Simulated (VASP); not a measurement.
A 71-atom supercell of SiC (4h) holds Si vacancy in charge state +2. It is relaxed twice with PBE, once without spin polarisation (0 μB) and once with the total moment held at 2 μB. The energies compared are HSE06 single points at these PBE geometries. Level of theory: HSE06 screened hybrid, VASP's PBE PAW potentials (set 64) (plane waves; VASP). Settings: PREC = Normal, LREAL = Auto, ISYM = 0, NELECT = 282.0, EDIFF = 1E-5, 400 eV cut-off, 1×1×1 Γ-centred mesh, Gaussian smearing of 0.050 eV, potentials Si C.

The cell is charged, with a uniform compensating background. The supercell is sampled at Γ alone, which is coarse: total energies, pressure and levels can be off, energies of defects by several tenths of an eV.

Problem. Which spin state lies lower, and by how much?

Solution. In this cell the closed-shell state with 0 μB lies lower, by 0.35 eV. That is no more than the possible error of sampling at Γ alone.

The cell is a supercell with a defect, built from SiC (4h). 
